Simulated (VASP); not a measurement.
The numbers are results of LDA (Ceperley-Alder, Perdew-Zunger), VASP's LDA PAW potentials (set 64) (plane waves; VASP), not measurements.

The input files of a VASP run:

KPOINTS:
```
Automatic mesh
0
Gamma
8 8 5
0 0 0
```

### INCAR
```
LWAVE  =  .False.
LASPH  =  .True.   ! aspherical one-centre terms
NELM  =  100   ! most electronic steps
LREAL  =  .False.
LORBIT  =  11   ! lm-projected
SYSTEM  =  ZrS2
EDIFF  =  1E-7
NEDOS  =  601   ! DOS grid
ALGO  =  Normal
PREC  =  Accurate
ENCUT  =  400
LEFG  =  .True.
ISMEAR  =  -5
LCHARG  =  .True.
LMAXMIX  =  4   ! l cut-off of mixed one-centre charges
ISIF  =  2   ! forces and stress, cell fixed
```

### POSCAR
```
ZrS2
3.5997950
  0.9999999840   0.0000000000   0.0000000000
 -0.4999999920   0.8660254272   0.0000000000
  0.0000000000   0.0000000000   1.5676521360
Zr S
1 2
Cart
  0.0000000000   0.0000000000   0.0000000000
  0.5000004920   0.2886748537   1.1645524622
 -0.0000005000   0.5773505735   0.4030996738
```

POTCAR, in this order: Zr_sv S (LDA.64 set). Program: vasp_std.

Output

OSZICAR:
```
       N       E                     dE             d eps       ncg     rms          rms(c)
DAV:   1     0.143876305690E+03    0.14388E+03   -0.10775E+04  1280   0.115E+03
DAV:   2    -0.178157659214E+02   -0.16169E+03   -0.16043E+03  1704   0.289E+02
DAV:   3    -0.251848474113E+02   -0.73691E+01   -0.73603E+01  2248   0.581E+01
DAV:   4    -0.253360823581E+02   -0.15123E+00   -0.15121E+00  1752   0.738E+00
DAV:   5    -0.253396108245E+02   -0.35285E-02   -0.35284E-02  2096   0.902E-01    0.183E+01
DAV:   6    -0.234924078864E+02    0.18472E+01   -0.79440E+00  1488   0.158E+01    0.895E+00
DAV:   7    -0.234020853728E+02    0.90323E-01   -0.64606E-01  1960   0.477E+00    0.379E+00
DAV:   8    -0.233961781961E+02    0.59072E-02   -0.72893E-02  1824   0.176E+00    0.724E-01
DAV:   9    -0.233948677590E+02    0.13104E-02   -0.89289E-03  1632   0.698E-01    0.403E-01
DAV:  10    -0.233949131495E+02   -0.45390E-04   -0.17163E-03  1984   0.319E-01    0.219E-01
DAV:  11    -0.233948663293E+02    0.46820E-04   -0.14255E-04  1744   0.927E-02    0.534E-02
DAV:  12    -0.233948681397E+02   -0.18104E-05   -0.23695E-05  1624   0.313E-02    0.209E-02
DAV:  13    -0.233948672680E+02    0.87177E-06   -0.45033E-06  1720   0.113E-02    0.806E-03
DAV:  14    -0.233948672636E+02    0.43935E-08   -0.17333E-07  1416   0.279E-03
   1 F= -.23394867E+02 E0= -.23394867E+02  d E =0.000000E+00
```

OUTCAR:
```
------------------------ aborting loop because EDIFF is reached ----------------------------------------
  FORCE on cell =-STRESS in cart. coord.  units (eV):
  Direction    XX          YY          ZZ          XY          YZ          ZX
  --------------------------------------------------------------------------------------
  Total       -0.0844703     -0.0844703     -0.0214072      0.0000000      0.0000000      0.0000000
  in kB       -2.1369830     -2.1369832     -0.5415732      0.0000000      0.0000000      0.0000000
  external PRESSURE =      -1.6051798 kB  Pullay stress =       0.0000000 kB
  volume of cell :       63.33
      direct lattice vectors                 reciprocal lattice vectors
     3.599794942  0.000000000  0.000000000     0.277793601  0.160384203  0.000000000
    -1.799897471  3.117514003  0.000000000     0.000000000  0.320768407  0.000000000
     0.000000000  0.000000000  5.643226321     0.000000000  0.000000000  0.177203597
 POSITION                                       TOTAL-FORCE (eV/Angst)
 -----------------------------------------------------------------------------------
      0.00000      0.00000      0.00000        -0.000000      0.000000      0.000000
      1.79990      1.03917      4.19215        -0.000000      0.000000      0.003671
     -0.00000      2.07834      1.45108         0.000000     -0.000000     -0.003671
 -----------------------------------------------------------------------------------
    total drift:                               -0.000000     -0.000000      0.000000
  FREE ENERGIE OF THE ION-ELECTRON SYSTEM (eV)
  ---------------------------------------------------
  free  energy   TOTEN  =       -23.3948672636 eV

  energy  without entropy=      -23.3948672636  energy(sigma->0) =      -23.39486726

 total charge

# of ion       s       p       d       tot
------------------------------------------
    1        2.181   6.030   1.522   9.733
    2        1.346   2.403   0.000   3.749
    3        1.346   2.403   0.000   3.749
--------------------------------------------------
tot          4.872  10.837   1.522  17.232
```
(Selected blocks of OUTCAR.)

**OUTCAR**
```
 val. band max:        5.5301283645   @ k =   0.0000   0.0000   0.0000

 cond. band min:       6.0349234958   @ k =   0.5000   0.0000   0.4000


 Fermi energy:         5.5531779939

 k-point     1 :       0.0000    0.0000    0.0000
  band No.  band energies     occupation
      1     -43.2457      2.00000
      2     -21.5086      2.00000
      3     -21.3267      2.00000
      4     -21.3267      2.00000
      5      -7.6407      2.00000
      6      -5.8544      2.00000
      7       0.4312      2.00000
      8       2.4225      2.00000
      9       2.4225      2.00000
     10       5.2773      2.00000
     11       5.2773      2.00000
     12       5.5301      2.00000
     13       6.8082      0.00000
     14       6.8082      0.00000
     15       7.5026      0.00000
     16      10.1582      0.00000

 k-point     2 :       0.1250    0.0000    0.0000
  band No.  band energies     occupation
      1     -43.2420      2.00000
      2     -21.4976      2.00000
      3     -21.3769      2.00000
      4     -21.3374      2.00000
      5      -7.4627      2.00000
      6      -5.9079      2.00000
      7       0.6700      2.00000
      8       2.2806      2.00000
      9       2.5260      2.00000
     10       4.2348      2.00000
     11       4.8152      2.00000
     12       5.4329      2.00000
     13       6.8722      0.00000
     14       7.3191      0.00000
     15       7.6992      0.00000
     16       9.8807      0.00000

 k-point     3 :       0.2500    0.0000    0.0000
  band No.  band energies     occupation
      1     -43.2328      2.00000
      2     -21.4975      2.00000
      3     -21.4692      2.00000
      4     -21.3630      2.00000
      5      -7.0086      2.00000
      6      -6.0285      2.00000
      7       1.2806      2.00000
      8       2.0973      2.00000
      9       2.6738      2.00000
     10       2.7249      2.00000
     11       4.2389      2.00000
     12       4.7749      2.00000
     13       6.5938      0.00000
...
```

The structure comes from a computed database's ZrS2 entry (P-3m1); how it stands against other phases isn't given here. It was relaxed first, which changed the volume by -11 %.
